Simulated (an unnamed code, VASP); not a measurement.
# SnO: VASP beside the unnamed code

Aim: how closely do two programs agree when they are given the same cell, functional and k mesh? The cell is generated by rule, not measured, and may not be a known phase. The cell is taken from a series of runs on this material, whose earlier steps may have relaxed or scaled it; both programs get it as it stands.

Method: plane waves, with VASP 6.6.1 beside it; single point at PBEsol, in the unnamed code.

The structure was built from a prototype and need not be the compound's stable phase.

**1. Starting point**

The structure is orthorhombic, space group Pmma (No. 51). The conventional cell has a = 4.357 Å, b = 3.081 Å, c = 4.357 Å, α = 90.00°, β = 90.00°, γ = 90.00°. Nearest to Sn lie 6 O at 2.55 to 2.67 Å. Nearest to O lie 6 Sn at 2.55 to 2.67 Å. Farther neighbours and most contacts between anions are not listed.

Coordinates:

```cif
data_structure
_symmetry_space_group_name_H-M 'Pmma'
_symmetry_Int_Tables_number 51
_cell_length_a 4.3566
_cell_length_b 3.0806
_cell_length_c 4.3566
_cell_angle_alpha 90.000
_cell_angle_beta 90.000
_cell_angle_gamma 90.000
_cell_volume 58.47
loop_
_atom_site_label
_atom_site_type_symbol
_atom_site_symmetry_multiplicity
_atom_site_Wyckoff_symbol
_atom_site_fract_x
_atom_site_fract_y
_atom_site_fract_z
_atom_site_occupancy
Sn1 Sn 2 e 0.75000 0.00000 0.74764 1
O1 O 2 f 0.25000 0.50000 0.71786 1
```

**2. The unnamed code: single point, PBEsol**

The unnamed code runs on its default PAW (the set named soft_2) files.

With cell and atoms fixed, the geometry can't cause a difference; cores, projectors, grids and the points listed under the comparison can.

input.yaml reads:

```yaml
crystal:
  lattice:
    - [-3.0805550157, 0.0, 0.0]
    - [0.0, -3.0805550157, -3.0805550157]
    - [0.0, -3.0805550157, 3.0805550157]
  atoms:
    - { symbol: Sn, position: [0.0, -0.0023567438, 0.0] }
    - { symbol: Sn, position: [0.0, 0.5023567438, 0.5] }
    - { symbol: O, position: [0.5, -0.0321354265, 0.5] }
    - { symbol: O, position: [0.5, 0.5321354265, 0.0] }
kpoints:
  mp_grid: { grid: [12, 8, 8] }
hamiltonian:
  xc: pbesol
scf:
  occupations: { method: methfessel_paxton, width: 0.15 }
output:
  forces: true
  stress: true
  eigenvalues: true
```

Run with:

```console
$ dft run input.yaml --threads 4 --pin off --max-ram 7168MiB --backend cpu --events-out ev --progress --plain --runs-dir out
```

Numbers of over 12 decimals in the logs are rounded to 6 here.

The program printed:

```text
Engine: dft, aarch64-unknown-linux-gnu
Pseudopotentials: kind: paw
Pseudopotential: Sn, paw, valence charge 14, recommended cutoff 420 eV (normal), Sn.paw
Pseudopotential: O, paw, valence charge 6, recommended cutoff 420 eV (normal), O.paw
Functional definition: PBEsol
  exchange = pbesol_x
  correlation = pbesol_c
Crystal: 4 atoms, lattice volume = 58.468 Å³
Basis set: ecut = 420 eV, 1139 PW (Γ), exchange–correlation on 48×60×60 points (8 copies of the dense FFT grid, shifted against one another)
Bands: 24, of which v1, the nominal top of the filled ones, is band 20 counted from 1 (19 counted from 0)
Symmetry: 8 space group operations
Space group: Pmma (ITA 51), of the structure as read, at distance tolerance 3.9e-5 Å
k-points: 175 of 768
Non-local potential: Sn, projectors of the file, l = 0: 2, l = 1: 2, l = 2: 2, l = 3: 2
Non-local potential: O, projectors of the file, l = 0: 2, l = 1: 2, l = 2: 1
PAW form: soft (Blöchl's): semilocal exchange-correlation on the pseudo side does not see the compensation charge
PAW frozen core: Sn, regenerated for the run's functional, and the local potential with it (the file was generated under x = pbe(κ = 0.804, μ = 0.219515), c = pbe(β = 0.066725))
PAW frozen core: O, regenerated for the run's functional, and the local potential with it (the file was generated under x = pbe(κ = 0.804, μ = 0.219515), c = pbe(β = 0.066725))
PAW one-centre angular grid: Sn, 590 points (default); XC on 64 Gauss nodes
PAW one-centre angular grid: O, 110 points (default); XC on 64 Gauss nodes
Initial density: superposition of atomic densities (neutral atoms: chi_scale 0, normalization atom), corrected by the library's trained network
Initial wavefunctions: pseudopotential atomic-orbital guess
Functional: x = pbesol(κ = 0.804, μ = 0.123457), c = pbesol(β = 0.046)
SCF iter   1: F=—  HF=-13018.534839 eV  |F-HF|=—  |Δ(HF+E_count)|=         —  Δρ=1.26e-2  dr2=7.74e-2  ethr=1.77e-3  ⟨swp⟩=5.7  Hψ=18801  notcnv=0
preconditioner: auto → Kerker (q_TF=auto, 2.561 Å⁻¹)  [metal: Δε(μ)=0.042 eV  Ē_g=17.108 eV  σ=0.150 eV  W_gap=0.23  n_scr=18 (ndim 8)  ℏωp=30.7 eV  f_vac=0.000  D(μ)=0.29/eV (n_scr^D=0)]
SCF iter   2: F=—  HF=-13018.518589 eV  |F-HF|=—  |Δ(HF+E_count)|=   1.62e-2  S|Δr|=    0.00e0  Δρ=5.04e-3  dr2=1.39e-2  ethr=1.93e-4  ⟨swp⟩=1.0  Hψ=5608  notcnv=0
SCF iter   3: F=—  HF=-13018.515722 eV  |F-HF|=—  |Δ(HF+E_count)|=   2.87e-3  S|Δr|=    0.00e0  Δρ=6.77e-4  dr2=1.76e-4  ethr=3.47e-5  ⟨swp⟩=2.6  Hψ=6858  notcnv=0
SCF iter   4: F=—  HF=-13018.515724 eV  |F-HF|=—  |Δ(HF+E_count)|=   2.57e-6  S|Δr|=    0.00e0  Δρ=1.44e-4  dr2=8.46e-6  ethr=4.40e-7  ⟨swp⟩=3.0  Hψ=7938  notcnv=0
SCF iter   5: F=—  HF=-13018.515643 eV  |F-HF|=—  |Δ(HF+E_count)|=   8.11e-5  S|Δr|=    0.00e0  Δρ=4.29e-5  dr2=9.45e-7  ethr=2.11e-8  ⟨swp⟩=2.0  Hψ=7361  notcnv=0
SCF iter   6: F=—  HF=-13018.515643 eV  |F-HF|=—  |Δ(HF+E_count)|=   1.48e-7  S|Δr|=    0.00e0  Δρ=1.39e-5  dr2=1.06e-7  ethr=2.36e-9  ⟨swp⟩=2.0  Hψ=7655  notcnv=0
SCF iter   7: F=-13018.515643 eV  HF=-13018.515643 eV  |F-HF|=2.43e-9  |Δ(HF+E_count)|=   3.99e-8  S|Δr|=    0.00e0  Δρ=2.17e-6  dr2=4.97e-9  ethr=2.50e-10  ⟨swp⟩=5.4  Hψ=15675  notcnv=0
SCF 1 converged in 7 iterations: F = -13018.515643 eV  dr2 = 4.97e-9
  greatest PAW one-centre occupation: 0.993 electrons in one spin orbital (limit 2), on the Sn atom at site 1 (counted from 0), in its partial waves of l = 2
SCF converged after 7 iterations
Stability not checked: this state was not tested for a lower state beside it, because cold or Methfessel-Paxton smearing, or corrected tetrahedra, fill the levels in a way that the test cannot read (fill_not_monotonic; see scf.lower_state_search)
Free energy (F): -13018.515643 eV
Harris-Foulkes:  -13018.515643 eV  (|F-HF|=2.43e-9)
Internal energy: -13018.515410 eV  (E = F + TS)
E sigma→0 (E₀):  -13018.515585 eV
Entropy (-TS):   -0.000233 eV (-0.058 meV/atom)
Fermi energy:    11.934941 eV
Step filling:    the computed levels leave a gap of 0.0154 eV = 0.1 smearing widths at the electron count; against every level under it full and every level over it empty, smearing changes F+E_penalty+E_count by -0.120 meV and its σ→0 estimate by -0.061 meV
--- Per-component energies (eV) ---
  E_band       = -81.230474
  E_kinetic    = 717.583703
  E_local      = -1794.873430  (includes V_loc(G=0)·N_el)
  E_nonlocal   = 34.446877
  E_hartree    = 1055.463101
  E_xc         = -907.102918
  E_vxc        = -383.720438  (∫ρ·V_xc dr)
  E_paw        = -8425.118342  (= ΣΔE_a)
  E_vpaw       = -765.595975  (= ΣTr[D̂ρ^β])
  E_aug_tail   = 0.004637  (compensation charges beyond the density's cutoff)
  E_ewald      = -3699.559293
  E_core_change = 0.640255  (= ΣΔE_core)
  E_smearing   = -0.000233  (= −TS)
  E_closure    = 0.000000  (closes the sum)
  Σ components = -13018.515643   (vs F -13018.515643, Δ=0.00e0)
--- Forces (eV/Å), atoms counted from 1 ---
  atom   1  Sn     0.00000000     0.22583625     0.22583625
  atom   2  Sn     0.00000000    -0.22583625    -0.22583625
  atom   3  O      0.00000000     0.33178107     0.33178107
  atom   4  O      0.00000000    -0.33178107    -0.33178107
  max |Σ_I F_I| component: 1.11e-16 eV/Å
--- Stress (GPa, compression-positive) ---
       -0.914217      -0.000000      -0.000000
       -0.000000       0.726155       0.224858
        0.000000       0.224858       0.726155
  P = ⅓ Tr σ = 0.1794 GPa (1.794 kbar)
--- Band table (eV; the first three rows and the last of 175) ---
  k-point 0: bands = [... 16 lower, 9.1968, 9.3490, 9.4853, 10.1646, 15.3737, 15.3833, 20.0616, 20.1199]
  k-point 1: bands = [... 16 lower, 9.2514, 9.3962, 9.5631, 10.1507, 15.1153, 15.4362, 18.9000, 19.1292]
  k-point 2: bands = [... 16 lower, 9.4016, 9.7620, 10.0996, 10.1078, 14.5498, 15.5795, 17.8551, 17.8585]
  k-point 174: bands = [... 16 lower, 7.3213, 7.3213, 10.2113, 10.2113, 15.4186, 15.4186, 15.5073, 15.5073]
```

Wall time 2.7 s (4 threads of Arm Neoverse V2, shared host).

The column dr2 measures how far the density is from self-consistency, as an energy; F and HF (Harris–Foulkes) agree once it is small.

The run ends at a pressure of 0.18 GPa, with forces up to 0.47 eV/Å.

**3. VASP: single point, PBEsol**

The same cell, functional, mesh and smearing now go to VASP, with its own data sets and cutoff.

Lines of VASP's logs that name or quote its potential files are left out.

INCAR reads:

```
SYSTEM = SnO
PREC = Accurate
ENCUT = 600
EDIFF = 1E-06
NELM = 120
ISMEAR = 1
SIGMA = 0.15
LREAL = .FALSE.
ALGO = Normal
GGA = PS
NBANDS = 26
LORBIT = 11
LWAVE = .FALSE.
LCHARG = .FALSE.
ISIF = 2
LASPH = .TRUE.
GGA_COMPAT = .FALSE.
KPAR = 2
```

POSCAR reads:

```
SnO
1.0
   -3.0805550157      0.0000000000      0.0000000000
    0.0000000000     -3.0805550157     -3.0805550157
    0.0000000000     -3.0805550157      3.0805550157
Sn O
2 2
Direct
    0.0000000000      0.9976432562      0.0000000000
    0.0000000000      0.5023567438      0.5000000000
    0.5000000000      0.9678645735      0.5000000000
    0.5000000000      0.5321354265      0.0000000000
```

KPOINTS reads:

```
Automatic mesh
0
Gamma
12 8 8
0 0 0
```

The projector-augmented-wave data sets are Sn_d and O (PBE family, release 64).

Run with:

```console
$ mpirun -np 2 vasp_std
```

The program printed:

```text
[banner, memory and clock lines left out]
running    2 mpi-ranks, on    1 nodes
 distrk:  each k-point on    1 cores,    2 groups
 distr:  one band on    1 cores,    1 groups

 POSCAR found type information on POSCAR SnO
 POSCAR found :  2 types and       4 ions
|                                                                             |
|               ----> ADVICE to this user running VASP <----                  |
|                                                                             |
|     You enforced a specific xc type in the INCAR file but a different       |
|     [... a line on the potential file left out ...]
|     I HOPE YOU KNOW WHAT YOU ARE DOING!                                     |
|                                                                             |

 LDA part: xc-table for (Slater+PW92), standard interpolation
 POSCAR, INCAR and KPOINTS ok, starting setup
 FFT: planning ... GRIDC
 FFT: planning ... GRID_SOFT
 FFT: planning ... GRID
 WAVECAR not read
 entering main loop
       N       E                     dE             d eps       ncg     rms          rms(c)
DAV:   1     0.426465015868E+03    0.42647E+03   -0.22057E+04  9504   0.269E+03
DAV:   2     0.380868175955E+02   -0.38838E+03   -0.37824E+03  9446   0.592E+02
DAV:   3    -0.217133174225E+02   -0.59800E+02   -0.58350E+02 10692   0.193E+02
DAV:   4    -0.244808348978E+02   -0.27675E+01   -0.27529E+01 10198   0.433E+01
DAV:   5    -0.245529572927E+02   -0.72122E-01   -0.72076E-01 11214   0.732E+00    0.102E+01
DAV:   6    -0.217405975908E+02    0.28124E+01   -0.19308E+01 14516   0.524E+01    0.619E+00
DAV:   7    -0.214036720421E+02    0.33693E+00   -0.28951E+00 10314   0.101E+01    0.204E+00
DAV:   8    -0.213587081168E+02    0.44964E-01   -0.33150E-01  9482   0.354E+00    0.480E-01
DAV:   9    -0.213507869119E+02    0.79212E-02   -0.26801E-02 15384   0.122E+00    0.130E-01
DAV:  10    -0.213510304422E+02   -0.24353E-03   -0.42642E-03 10836   0.665E-01    0.715E-02
DAV:  11    -0.213509718505E+02    0.58592E-04   -0.73409E-04 13168   0.187E-01    0.297E-02
DAV:  12    -0.213509625615E+02    0.92890E-05   -0.88528E-05  9816   0.627E-02    0.118E-02
DAV:  13    -0.213509623290E+02    0.23249E-06   -0.94803E-06  9536   0.221E-02
   1 F= -.21350962E+02 E0= -.21350880E+02  d E =-.247445E-03
```

Hardware: 2 MPI ranks of Intel Xeon Platinum 8259CL at 2.50GHz (Skylake/Cascade Lake), shared host.

From OUTCAR (step 3):

```text
ion  position               nearest neighbor table
   1  0.000  0.998  0.000-   4 2.55   4 2.55   3 2.67   3 2.67   3 2.67   3 2.67   4 2.79   4 2.79
                             2 3.07   2 3.07   2 3.10   2 3.10
   2  0.000  0.502  0.500-   3 2.55   3 2.55   4 2.67   4 2.67   4 2.67   4 2.67   3 2.79   3 2.79
                             1 3.07   1 3.07   1 3.10   1 3.10
   3  0.500  0.968  0.500-   2 2.55   2 2.55   1 2.67   1 2.67   1 2.67   1 2.67   2 2.79   2 2.79

  LATTYP: Found a simple tetragonal cell.
 ALAT       =     4.3565626828
 C/A-ratio  =     0.7071067812

 Subroutine GETGRP returns: Found  8 space group operations
 (whereof  4 operations were pure point group operations)

The static configuration has the point symmetry C_2v.
 The point group associated with its full space group is D_2h.

 Found    175 irreducible k-points:

   k-points           NKPTS =    175   k-points in BZ     NKDIM =    175   number of bands    NBANDS=     26

   dimension x,y,z NGX =    28 NGY =   36 NGZ =   36
   dimension x,y,z NGXF=    56 NGYF=   72 NGZF=   72

   ENCUT  =  600.0 eV  44.10 Ry    6.64 a.u.   6.15  8.70  8.70*2*pi/ulx,y,z

   NELECT =      40.0000    total number of electrons

 k-points in reciprocal lattice and weights: Automatic mesh
   0.00000000  0.00000000  0.00000000       0.001
   0.08333333  0.00000000  0.00000000       0.003
   0.16666667  0.00000000  0.00000000       0.003
   0.25000000  0.00000000  0.00000000       0.003
   0.33333333  0.00000000  0.00000000       0.003
   0.41666667  0.00000000  0.00000000       0.003
   0.50000000  0.00000000  0.00000000       0.001
   0.00000000  0.12500000  0.00000000       0.003
   0.00000000  0.00000000  0.12500000       0.003
[...]
0.41666667  0.50000000  0.50000000       0.003
   0.50000000  0.50000000  0.50000000       0.001

 average (electrostatic) potential at core
       1 -98.2059       2 -98.2059       3 -66.2968       4 -66.2968

 E-fermi :   8.5489

 k-point     1 :       0.0000    0.0000    0.0000
  band No.  band energies     occupation
    ...
     16       3.5852      2.00000
     17       5.8096      2.00000
     18       5.9621      2.00000
     19       6.1001      2.00000
     20       6.7772      2.00000
     21      11.9871      0.00000
     22      11.9940      0.00000
     23      16.6826      0.00000
     24      16.7345      0.00000
     25      16.7581      0.00000
    ...

 k-point     2 :       0.0833    0.0000    0.0000
  band No.  band energies     occupation
    ...
     16       3.6877      2.00000
     17       5.8388      2.00000
     18       6.0097      2.00000
     19       6.1516      2.00000
     20       6.6343      2.00000
     21      11.7967      0.00000
     22      11.8304      0.00000
     23      15.1718      0.00000
     24      16.6964      0.00000
     25      16.8141      0.00000
    ...

 k-point     3 :       0.1667    0.0000    0.0000
  band No.  band energies     occupation
    ...
     16       3.9965      2.00000
     17       5.9464      2.00000
     18       6.1431      2.00000
     19       6.2682      2.00000
     20       6.2975      2.00000
     21      11.2548     -0.00000
     22      11.3510     -0.00000
     23      13.5823      0.00000
     24      15.6213      0.00000
     25      16.5801      0.00000
    ...

  Total       -0.3357441      0.2586314      0.2586314      0.0000000      0.0783831      0.0000000
  in kB       -9.2003014      7.0872052      7.0872052      0.0000000      2.1479094      0.0000000
  external PRESSURE =       1.6580363 kB  Pullay stress =       0.0000000 kB

  energy-cutoff  :      600.00
  volume of cell :       58.47
      direct lattice vectors                 reciprocal lattice vectors
    -3.080555016  0.000000000  0.000000000    -0.324616829  0.000000000  0.000000000
     0.000000000 -3.080555016 -3.080555016     0.000000000 -0.162308414 -0.162308414
     0.000000000 -3.080555016  3.080555016     0.000000000 -0.162308414  0.162308414

 POSITION                                       TOTAL-FORCE (eV/Angst)
 -----------------------------------------------------------------------------------
      0.00000     -3.07329     -3.07329         0.000000      0.213456      0.213456
      0.00000     -3.08782     -0.00726         0.000000     -0.213456     -0.213456
     -1.54028     -4.52184     -1.44128         0.000000      0.321807      0.321807
     -1.54028     -1.63927     -1.63927         0.000000     -0.321807     -0.321807
 -----------------------------------------------------------------------------------
    total drift:                                0.000000      0.000000      0.000000

  FREE ENERGIE OF THE ION-ELECTRON SYSTEM (eV)
  ---------------------------------------------------
  free  energy   TOTEN  =       -21.3509623290 eV

  energy  without entropy=      -21.3507148836  energy(sigma->0) =      -21.35087985

 total charge
# of ion       s       p       d       tot
------------------------------------------
    1        1.394   0.634  10.031  12.058
    2        1.394   0.634  10.031  12.058
    3        1.587   3.262   0.000   4.849
    4        1.587   3.262   0.000   4.849
--------------------------------------------------
tot          5.961   7.790  20.062  33.814

[... 3 further parts left out ...]
```

The PAW data sets were made with PBE, which is usual practice but a small mismatch for other functionals.

**4. Side by side**

Known differences besides the PAW data sets themselves: the cutoff is 420 eV in the unnamed code and 600 eV in VASP; the unnamed code makes its cores anew for this functional, VASP keeps those of its PBE data sets. Total energies have different zeros and are not compared.

Compared:

| quantity | unnamed code | VASP | difference |
| --- | --- | --- | --- |
| pressure (GPa) | 0.18 | 0.17 | +0.01 |

Forces (eV/Å; atoms numbered as in POSCAR):

```csv
atom,"unnamed code x, y, z","VASP x, y, z"
Sn1,"0.000, 0.226, 0.226","0.000, 0.213, 0.213"
Sn2,"0.000, -0.226, -0.226","0.000, -0.213, -0.213"
O3,"0.000, 0.332, 0.332","0.000, 0.322, 0.322"
O4,"0.000, -0.332, -0.332","0.000, -0.322, -0.322"
```

The forces differ by 9.2 meV/Å r.m.s., which is 4.1 % of the r.m.s. force of 0.22 eV/Å (both taken over all components).

**5. VASP: single point, PBEsol**

A single point gives forces, pressure and levels at one fixed geometry, so differences don't come from the geometry; what else differs is listed under the comparison.

INCAR is that of step 3.

POSCAR reads:

```
SnO
1.0
   -3.0805550157      0.0000000000      0.0000000000
    0.0000000000     -3.0805550157     -3.0805550157
    0.0000000000     -3.0805550157      3.0805550157
Sn O
2 2
Direct
    0.0000000000      0.9962965455      0.0000000000
    0.0000000000      0.5037034545      0.5000000000
    0.5000000000      0.9495014726      0.5000000000
    0.5000000000      0.5504985274      0.0000000000
```

KPOINTS is that of step 3.

Run with:

```console
$ mpirun -np 2 vasp_std
```

The program printed:

```text
[banner, memory and clock lines left out]
running    2 mpi-ranks, on    1 nodes
[...]
[... a notice as in an earlier step ...]

 LDA part: xc-table for (Slater+PW92), standard interpolation
 POSCAR, INCAR and KPOINTS ok, starting setup
[...]
entering main loop
       N       E                     dE             d eps       ncg     rms          rms(c)
DAV:   1     0.427888082568E+03    0.42789E+03   -0.22056E+04  9482   0.269E+03
DAV:   2     0.381626297200E+02   -0.38973E+03   -0.37954E+03  9446   0.593E+02
DAV:   3    -0.217457462592E+02   -0.59908E+02   -0.58427E+02 10660   0.193E+02
DAV:   4    -0.245520146899E+02   -0.28063E+01   -0.27848E+01 10164   0.436E+01
[...]
DAV:  12    -0.214324682268E+02    0.64174E-05   -0.10062E-04  9706   0.675E-02    0.125E-02
DAV:  13    -0.214324679572E+02    0.26961E-06   -0.10033E-05  9624   0.228E-02    0.469E-03
DAV:  14    -0.214324676510E+02    0.30624E-06   -0.40115E-07  4756   0.590E-03
   1 F= -.21432468E+02 E0= -.21432777E+02  d E =0.928939E-03
```

Hardware: 2 MPI ranks of Intel Xeon Platinum 8259CL at 2.50GHz (Skylake/Cascade Lake), shared host.

OUTCAR, selected parts (step 5):

```text
  Total       -0.8133237      0.7277422      0.7277422      0.0000000      0.1105044      0.0000000
  in kB      -22.2872813     19.9421165     19.9421165      0.0000000      3.0281206      0.0000000
  external PRESSURE =       5.8656506 kB  Pullay stress =       0.0000000 kB

 POSITION                                       TOTAL-FORCE (eV/Angst)
 -----------------------------------------------------------------------------------
      0.00000     -3.06915     -3.06915         0.000000      0.277370      0.277370
      0.00000     -3.09196     -0.01141         0.000000     -0.277370     -0.277370
     -1.54028     -4.46527     -1.38471         0.000000      0.341866      0.341866
     -1.54028     -1.69584     -1.69584         0.000000     -0.341866     -0.341866
 -----------------------------------------------------------------------------------
    total drift:                                0.000000     -0.000000     -0.000000

  FREE ENERGIE OF THE ION-ELECTRON SYSTEM (eV)
  ---------------------------------------------------
  free  energy   TOTEN  =       -21.4324676510 eV

  energy  without entropy=      -21.4333965896  energy(sigma->0) =      -21.43277730

[... 2 parts as in an earlier step ...]

[... 1 further part left out ...]
[key lines of the parts left out:]
E-fermi :   8.4511
```

The run ends at a pressure of 0.59 GPa, with forces up to 0.48 eV/Å.

(Continued in part 2 of 2.)

[Lines on the potential files, build, host, timing and source positions are cut from VASP's logs without a mark.]

[Logs are printed without paths, hosts, clocks, repeated set-up lines and the standing remarks that a program may print on its own settings, such as how far it seeks lower states.]

[Hosts, paths, dates, database ids (printed as entryN), source tags and the programs' standing remarks are cut or masked in the printed files.]
